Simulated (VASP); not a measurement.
Input of a VASP 6.6.1 run:

Contents of INCAR:

```
  ALGO = Normal
  EDIFF = 1E-7
  ENCUT = 520
  GGA = PS
  ISIF = 2
  ISMEAR = -1
  LASPH = T
  LCHARG = F
  LREAL = F
  LWAVE = F
  NBANDS = 15
  NELM = 100
  PREC = Accurate
  SIGMA = 0.05
```

Contents of KPOINTS:

```
k-points
0
Gamma
  11 11 11
```

The input POSCAR:

```
Li2Pt
1.0
    0.0000000000      2.7213011915      2.7213011915
    2.7213011915      0.0000000000      2.7213011915
    2.7213011915      2.7213011915      0.0000000000
Pt Li
1 2
Direct
    0.0000000000      0.0000000000      0.0000000000
    0.2500000000      0.2500000000      0.2500000000
    0.7500000000      0.7500000000      0.7500000000
```

Potentials or basis: VASP PAW PBE potentials, release 64 (Pt, Li_sv).

The run is started by

```sh
$ cat potpaw_PBE.64/Pt/POTCAR potpaw_PBE.64/Li_sv/POTCAR > POTCAR
$ mpirun -np 1 vasp_std > vasp.out
```

Problem. Estimate the band gap on the k mesh.

Solution. 0.14 eV, indirect (least direct gap 0.60 eV).

Caveat: spin-orbit coupling is left out, which moves the levels of the heavy elements. A k mesh can miss the band edges.

The PBEsol single point behind this (3 atoms in its input) took 76 s of wall time on one MPI rank of AMD EPYC 7R13. The host was shared with other jobs, which can slow a run.
